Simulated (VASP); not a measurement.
# Cl (P6_3/mmc) in VASP: a series of runs

The runs below take Cl through single point, relaxation of cell and atoms, with PBEsol.

All numbers are computed with VASP 6.6.1; they aren't measurements. Logs are shortened: lines on timing, memory, paths and dates and some standing lists are left out, and cuts for length are marked.

## Step 1: The cell of the first run

Symmetry: P6_3/mmc, No. 194, hexagonal system. Conventional cell: a = 2.718 Å, b = 2.718 Å, c = 7.565 Å, α = 90.00°, β = 90.00°, γ = 120.00°. Cl (site symmetry -6m2) has 6 Cl at 2.72 Å within 3.6 Å.

## Step 2: Single point, PBEsol

INCAR

```
PREC = Accurate ; ENCUT = 520
EDIFF = 1E-6 ; ISMEAR = -1
SIGMA = 0.02 ; LREAL = F
LASPH = T ; NELM = 80
ALGO = Normal ; ISIF = 2
LWAVE = F ; LCHARG = F
GGA = PS ; NBANDS = 14
```

KPOINTS

```
Automatic mesh
0
Gamma
  6 6 4
```

POSCAR

```
Cl
1.0
    2.7177401442      0.0000000000      0.0000000000
   -1.3588700721      2.3536320058      0.0000000000
    0.0000000000      0.0000000000      7.5648278110
Cl
2
Direct
    0.3333333333      0.6666666667      0.2500000000
    0.6666666667      0.3333333333      0.7500000000
```

Potentials or basis: VASP PAW PBE potentials, release 64 (Cl).

Launch:

```bash
cat potpaw_PBE.64/Cl/POTCAR > POTCAR
mpirun -np 1 vasp_std > vasp.out
```

OUTCAR:

```text
PREC = Accurate
   ENCUT = 520
   EDIFF = 1E-6
   ISMEAR = -1
   LREAL = F
   LASPH = T
   NELM = 80
   ISIF = 2
   GGA = PS

 ion  position               nearest neighbor table
   1  0.333  0.667  0.250-
   2  0.667  0.333  0.750-

  LATTYP: Found a hexagonal cell.
 ALAT       =     2.7177401442
 C/A-ratio  =     2.7834993081

  Lattice vectors:

 A1 = (   2.7177401442,   0.0000000000,   0.0000000000)
 A2 = (  -1.3588700721,   2.3536320058,   0.0000000000)
 A3 = (   0.0000000000,   0.0000000000,   7.5648278110)

Analysis of symmetry for initial positions (statically):
=====================================================================
 Subroutine PRICEL returns:
 Original cell was already a primitive cell.

 Routine SETGRP: Setting up the symmetry group for a
 hexagonal supercell.

 Subroutine GETGRP returns: Found 24 space group operations
 (whereof 12 operations were pure point group operations)
 out of a pool of 24 trial point group operations.

The static configuration has the point symmetry D_3d.
 The point group associated with its full space group is D_6h.

Analysis of symmetry for dynamics (positions and initial velocities):
=====================================================================
 Subroutine PRICEL returns:
 Original cell was already a primitive cell.

 Routine SETGRP: Setting up the symmetry group for a
 hexagonal supercell.

 Subroutine GETGRP returns: Found 24 space group operations
 (whereof 12 operations were pure point group operations)
 out of a pool of 24 trial point group operations.

The dynamic configuration has the point symmetry D_3d.
 The point group associated with its full space group is D_6h.

 Subroutine INISYM returns: Found 24 space group operations
 (whereof 12 operations are pure point group operations),
 and found     1 'primitive' translations

----------------------------------------------------------------------------------------

                                     Primitive cell

  volume of cell :      48.3889

  direct lattice vectors                    reciprocal lattice vectors
     2.717740144  0.000000000  0.000000000     0.367952765  0.212437628  0.000000000
    -1.358870072  2.353632006  0.000000000     0.000000000  0.424875256  0.000000000
     0.000000000  0.000000000  7.564827811     0.000000000  0.000000000  0.132190715

  length of vectors
     2.717740144  2.717740144  7.564827811     0.424875256  0.424875256  0.132190715

  position of ions in fractional coordinates (direct lattice)
     0.333333333  0.666666667  0.250000000
     0.666666667  0.333333333  0.750000000

  ion indices of the primitive-cell ions
   primitive index   ion index
                 1           1
                 2           2

----------------------------------------------------------------------------------------

 KPOINTS: Automatic mesh

Automatic generation of k-mesh.
 Grid dimensions read from file:
 generate k-points for:    6    6    4

 Generating k-lattice:

  Cartesian coordinates                     Fractional coordinates (reciprocal lattice)
     0.061325461  0.035406271  0.000000000     0.166666667  0.000000000  0.000000000
     0.000000000  0.070812543  0.000000000     0.000000000  0.166666667  0.000000000
     0.000000000  0.000000000  0.033047679     0.000000000  0.000000000  0.250000000

  Length of vectors
     0.070812543  0.070812543  0.033047679

  Shift w.r.t. Gamma in fractional coordinates (k-lattice)
     0.000000000  0.000000000  0.000000000

 Subroutine IBZKPT returns following result:
 ===========================================

 Found     21 irreducible k-points:

 Following reciprocal coordinates:
            Coordinates               Weight
  0.000000  0.000000  0.000000      1.000000
  0.166667  0.000000  0.000000      6.000000
  0.333333  0.000000  0.000000      6.000000
  0.500000  0.000000  0.000000      3.000000
  0.166667  0.166667  0.000000      6.000000
  0.333333  0.166667  0.000000     12.000000
[... 13 lines left out ...]
  0.333333  0.166667  0.500000     12.000000
  0.333333  0.333333  0.500000      2.000000
   k-points           NKPTS =     21   k-points in BZ     NKDIM =     21   number of bands    NBANDS=     14
   number of dos      NEDOS =    301   number of ions     NIONS =      2
   total plane-waves  NPLWV =  22400
   dimension x,y,z NGX =    20 NGY =   20 NGZ =   56
   dimension x,y,z NGXF=    40 NGYF=   40 NGZF=  112
   ions per type =               2
   NGX,Y,Z   is equivalent  to a cutoff of  12.23, 12.23, 12.31 a.u.
   NGXF,Y,Z  is equivalent  to a cutoff of  24.47, 24.47, 24.61 a.u.
 SYSTEM =  unknown system
   PREC   = accura    normal or accurate (medium, high low for compatibility)
   ISTART =      0    job   : 0-new  1-cont  2-samecut
   ICHARG =      2    charge: 1-file 2-atom 10-const
   ISPIN  =      1    spin polarized calculation?
   LNONCOLLINEAR =      F non collinear calculations
   LSORBIT =      F    spin-orbit coupling
   LASPH  =      T    aspherical Exc in radial PAW
   ENCUT  =  520.0 eV  38.22 Ry    6.18 a.u.   5.05  5.05 14.07*2*pi/ulx,y,z
   NELM   =     80;   NELMIN=  2; NELMDL= -5     # of ELM steps
   EDIFF  = 0.1E-05   stopping-criterion for ELM
   LREAL  =      F    real-space projection
   EDIFFG = 0.1E-04   stopping-criterion for IOM
   NSW    =      0    number of steps for IOM
   IBRION =     -1    ionic relax: 0-MD 1-quasi-New 2-CG
   NFREE  =      0    steps in history (QN), initial steepest desc. (CG)
   ISIF   =      2    stress and relaxation
   ISYM   =      2    0-nonsym 1-usesym 2-fastsym
   POTIM  = 0.5000    time-step for ionic-motion
   TEBEG  =    0.0;   TEEND  =   0.0 temperature during run
   PSTRESS=    0.0 pullay stress
   NELECT =      14.0000    total number of electrons
   NUPDOWN=      -1.0000    fix difference up-down
   EMIN   =  10.00;   EMAX   =-10.00  energy-range for DOS
   EFERMI =   0.00;   METHOD = LEGACY
   ISMEAR =    -1;   SIGMA  =   0.02  broadening in eV -4-tet -1-fermi 0-gaus
   EFERMI_NEDOS =   21; number of points for ismear=-14 and -15
   IALGO  =     38    algorithm
   IMIX   =      4    mixing-type and parameters
     AMIX     =   0.40;   BMIX     =  1.00
     AMIX_MAG =   1.60;   BMIX_MAG =  1.00
  volume/ion in A,a.u.               =      24.19       163.27
  Fermi-wavevector in a.u.,A,eV,Ry     =   1.082769  2.046136 15.951306  1.172388
  Thomas-Fermi vector in A             =   2.218818
   LORBIT       =      0    0 simple, 1 ext, 2 COOP (PROOUT), +10 PAW based schemes
   GGA     = PS    functional components
   LHFCALC =     F    Hartree Fock is set to
   AEXX    =    0.0000 exact exchange contribution
   IVDW    =     0    specifies the selected vdW correction
   LEPSILON=     F    determine dielectric tensor
   LRPA    =     F    only Hartree local field effects (RPA)
 non-spin polarized calculation
  energy-cutoff  :      520.00
  volume of cell :       48.39
 maximum number of plane-waves:      1329
   NGX = 11   NGY = 11   NGZ = 29

 number of electron      14.0000003 magnetization

 Free energy of the ion-electron system (eV)
  ---------------------------------------------------
  ext. energy  EPLUGINS =         0.00000000
  ---------------------------------------------------
  free energy    TOTEN  =        -2.84852221 eV

  energy without entropy =       -2.84283654  energy(sigma->0) =       -2.84567937

 E-fermi :   0.7908     XC(G=0):  -8.7630

 val. band max:        0.7741204804   @ k =   0.1667   0.1667   0.0000
 cond. band min:       0.9574064685   @ k =   0.5000   0.0000   0.0000
 fundamental gap:      0.1832859881
 Fermi energy:         0.7907713379

 k-point     1 :       0.0000    0.0000    0.0000
  band No.  band energies     occupation
      1     -15.3999      2.00000
      2     -15.2772      2.00000
      3      -3.1858      2.00000
      4      -1.8826      2.00000
      5       2.7983      0.00000
      6       2.7983      0.00000
      7       2.8158      0.00000
      8       2.8158      0.00000
      9       7.0024      0.00000
     10      11.9459      0.00000
     11      13.8958      0.00000
     12      14.1070      0.00000
     13      16.0402      0.00000
     14      16.0700      0.00000

 k-point     2 :       0.1667    0.0000    0.0000
  band No.  band energies     occupation
      1     -14.8880      2.00000
      2     -14.7717      2.00000
      3      -2.6809      2.00000
      4      -1.4740      2.00000
      5       0.5780      1.99995
      6       0.6164      1.99967
      7       2.2422      0.00000
      8       2.2776      0.00000
      9       7.7408      0.00000
     10      11.7755      0.00000
     11      13.6365      0.00000
     12      13.8404      0.00000
     13      16.0993      0.00000
     14      16.1527      0.00000

 k-point     3 :       0.3333    0.0000    0.0000
  band No.  band energies     occupation
      1     -13.5671      2.00000
      2     -13.4766      2.00000
      3      -3.0838      2.00000
      4      -3.0146      2.00000
      5      -1.3866      2.00000
      6      -0.5273      2.00000
      7       1.3398      0.00000
      8       1.3899      0.00000
      9       9.8417      0.00000
     10      10.3574      0.00000
     11      11.4290      0.00000
     12      11.6735      0.00000
     13      12.0489      0.00000
     14      17.0280      0.00000
[... 273 lines left out ...]
 k-point    20 :       0.3333    0.1667    0.5000
  band No.  band energies     occupation
      1     -12.6376      2.00000
      2     -12.6376      2.00000
      3      -4.0586      2.00000
      4      -4.0586      2.00000
      5      -0.6647      2.00000
      6      -0.6647      2.00000
      7      -0.2447      2.00000
      8      -0.2447      2.00000
      9      10.0073      0.00000
     10      10.0073      0.00000
     11      13.4750      0.00000
     12      13.4750      0.00000
     13      14.2038      0.00000
     14      14.2038      0.00000

 k-point    21 :       0.3333    0.3333    0.5000
  band No.  band energies     occupation
      1     -12.1236      2.00000
      2     -12.1236      2.00000
      3      -3.2374      2.00000
      4      -3.2374      2.00000
      5      -3.2331      2.00000
      6      -3.2331      2.00000
      7       0.1430      2.00000
      8       0.1430      2.00000
      9      11.2999      0.00000
     10      11.2999      0.00000
     11      11.5208      0.00000
     12      11.5208      0.00000
     13      16.5917      0.00000
     14      16.5917      0.00000

------------------------ aborting loop because EDIFF is reached ----------------------------------------

  FORCE on cell =-STRESS in cart. coord.  units (eV):
  Direction    XX          YY          ZZ          XY          YZ          ZX
  --------------------------------------------------------------------------------------
  -------------------------------------------------------------------------------------
  Total        0.0005815      0.0005815     -0.0218529      0.0000000      0.0000000      0.0000000
  in kB        0.0192544      0.0192544     -0.7235604      0.0000000      0.0000000      0.0000000
  external PRESSURE =      -0.2283506 kB  Pullay stress =       0.0000000 kB

 VOLUME and BASIS-vectors are now :
 -----------------------------------------------------------------------------
  energy-cutoff  :      520.00
  volume of cell :       48.39
      direct lattice vectors                 reciprocal lattice vectors
     2.717740144  0.000000000  0.000000000     0.367952765  0.212437628  0.000000000
    -1.358870072  2.353632006  0.000000000     0.000000000  0.424875256  0.000000000
     0.000000000  0.000000000  7.564827811     0.000000000  0.000000000  0.132190715

 POSITION                                       TOTAL-FORCE (eV/Angst)
 -----------------------------------------------------------------------------------
     -0.00000      1.56909      1.89121         0.000000     -0.000000      0.000000
      1.35887      0.78454      5.67362        -0.000000      0.000000      0.000000
 -----------------------------------------------------------------------------------
    total drift:                               -0.000000      0.000000      0.000000

  FREE ENERGIE OF THE ION-ELECTRON SYSTEM (eV)
  ---------------------------------------------------
  free  energy   TOTEN  =        -2.8485222065 eV

  energy  without entropy=       -2.8428365355  energy(sigma->0) =       -2.84567937
```

Wall time 11 s (1 thread of Intel Xeon 8259CL, shared host); peak memory 0.15 GiB.

Results:

- Free energy: -2.8485 eV
- Pressure: 0.0 GPa
- Band gap on the k mesh: zero (band 7 reaches 2.82 eV, above the bottom of band 8 at -0.24 eV)

Levels at points of the mesh, in eV from the Fermi level:
| k point | band 4 | band 5 | band 6 | band 7 | band 8 | band 9 |
| --- | --- | --- | --- | --- | --- | --- |
| (0.00, 0.00, 0.00) | -2.67 | 2.01 | 2.01 | 2.03 | 2.03 | 6.21 |
| (0.50, 0.00, 0.00) | -5.66 | -1.18 | -0.84 | 0.17 | 0.22 | 8.19 |
| (0.00, 0.00, 0.50) | -3.39 | 2.02 | 2.02 | 2.02 | 2.02 | 8.21 |
| (0.50, 0.00, 0.50) | -5.70 | -1.00 | -1.00 | 0.19 | 0.19 | 8.49 |

Caveat: the k points lie up to 0.44 Å⁻¹ apart; the PAW data sets were made with another functional, which shifts forces and pressure a little; this functional lacks dispersion, which binds the layers, so the pressure and a relaxed spacing across them are unreliable.

## Step 3: Relaxation of cell and atoms, PBEsol

This run uses another cell than the first one, of 22.31 Å³/atom, 0.922 times its volume.

INCAR

```
SYSTEM = Cl
  PREC = Accurate
  ENCUT = 600
  EDIFF = 1E-7
  ISMEAR = -1
  SIGMA = 0.02
  LREAL = .False.
  LASPH = .True.
  NELM = 60
  ALGO = Normal
  ISIF = 3
  LWAVE = .False.
  LCHARG = .False.
  GGA = PS
  IBRION = 2
  NSW = 60
  EDIFFG = -0.03
```

KPOINTS

```
regular mesh
0
Gamma
  6 6 4
  0 0 0
```

POSCAR

```
Cl
1.0
    3.1600000000      0.0000000000      0.0000000000
   -1.5800000000      2.7366402760      0.0000000000
    0.0000000000      0.0000000000      5.1602800000
Cl
2
Direct
    0.3333333333      0.6666666667      0.2500000000
    0.6666666667      0.3333333333      0.7500000000
```

Potentials or basis: VASP PAW PBE potentials, release 64 (Cl).

Launch:

```bash
cat potpaw_PBE.64/Cl/POTCAR > POTCAR
mpirun -np 1 vasp_std > vasp.out
```

Run time: 6.6 min. Hardware: 1 thread of Intel Xeon 8259CL, shared host; peak memory 0.18 GiB.

Results (log left out):

```
Free energy                            : -2.8430 eV
Relaxed volume                         : 23.30 Å³/atom
Relaxed cell                           : a = 2.720 Å, b = 2.720 Å, c = 7.276 Å, α = 90.00°, β = 90.00°, γ = 120.00°
Space group after relaxing (to 0.05 Å) : P6_3/mmc (No. 194)
Energy gained by relaxing              : 299.0 meV/atom
Ionic steps                            : 26
Pressure after relaxing                : 0.0 GPa
Band gap on the k mesh                 : zero (band 7 reaches 3.11 eV, above the bottom of band 8 at 0.06 eV)
```

Stress tensor (GPa, compression positive):
```
-0.10  0.00  0.00
 0.00 -0.10  0.00
 0.00  0.00  0.07
```

Step by step:
| step | energy change (eV) | largest force (eV/Å) | pressure (GPa) | volume (Å³) |
| --- | --- | --- | --- | --- |
| 1 | 0.0000 | 0.0000 | -4.44 | 44.62 |
| 2 | -0.0834 | 0.0000 | -2.18 | 40.75 |
| 3 | -0.0997 | 0.0000 | -0.20 | 38.68 |
| 4 | -0.0998 | 0.0000 | 0.04 | 38.47 |
| 5 | -0.1028 | 0.0000 | 0.07 | 38.43 |
| 6 | -0.1215 | 0.0000 | 0.14 | 38.30 |
| 7 | -0.1646 | 0.0000 | 0.50 | 37.99 |
| 8 | -0.2501 | 0.0000 | 2.47 | 37.21 |
| 9 | -0.3428 | 0.0000 | 11.56 | 35.02 |
| 10 | -0.4042 | 0.0000 | 6.10 | 36.11 |
| 11 | -0.4063 | 0.0000 | 7.62 | 35.76 |
| 12 | -0.4040 | 0.0000 | 7.97 | 35.69 |
| 13 | -0.4186 | 0.0000 | 7.40 | 35.99 |
| 14 | -0.4563 | 0.0000 | 5.74 | 36.90 |
| 15 | -0.5064 | 0.0000 | 2.71 | 38.77 |
| 16 | -0.5188 | 0.0000 | -1.66 | 42.71 |
| 17 | -0.5261 | 0.0000 | -0.35 | 41.28 |
| 18 | -0.5376 | 0.0000 | -0.32 | 41.52 |
| 19 | -0.5647 | 0.0000 | -0.08 | 42.22 |
| 20 | -0.5898 | 0.0000 | 0.85 | 43.56 |
| 21 | -0.5909 | 0.0000 | 1.17 | 43.90 |
| 22 | -0.5959 | 0.0000 | 0.31 | 45.11 |
| 23 | -0.5966 | 0.0000 | -0.23 | 45.95 |
| 24 | -0.5966 | 0.0000 | -0.15 | 45.82 |
| 25 | -0.5973 | 0.0000 | -0.12 | 46.10 |
| 26 | -0.5980 | 0.0000 | -0.04 | 46.60 |

Final structure:
```
CELL_PARAMETERS angstrom
2.71965 0.00000 0.00000
-1.35983 2.35529 0.00000
0.00000 0.00000 7.27567
ATOMIC_POSITIONS crystal
Cl 0.33333 0.66667 0.25000
Cl 0.66667 0.33333 0.75000
```

Levels at points of the mesh, in eV from the Fermi level:
```
           k point  band 4  band 5  band 6  band 7  band 8  band 9
(0.00, 0.00, 0.00)   -2.50    1.99    1.99    2.02    2.02    6.37
(0.50, 0.00, 0.00)   -5.64   -1.24   -0.81    0.15    0.23    8.15
(0.00, 0.00, 0.50)   -3.39    2.01    2.01    2.01    2.01    8.61
(0.50, 0.00, 0.50)   -5.69   -1.00   -1.00    0.19    0.19    8.45
```

Caveat: the k points lie up to 0.44 Å⁻¹ apart in the final cell; the PAW data sets were made with another functional, which shifts forces and pressure a little; this functional lacks dispersion, which binds the layers, so the pressure and a relaxed spacing across them are unreliable.
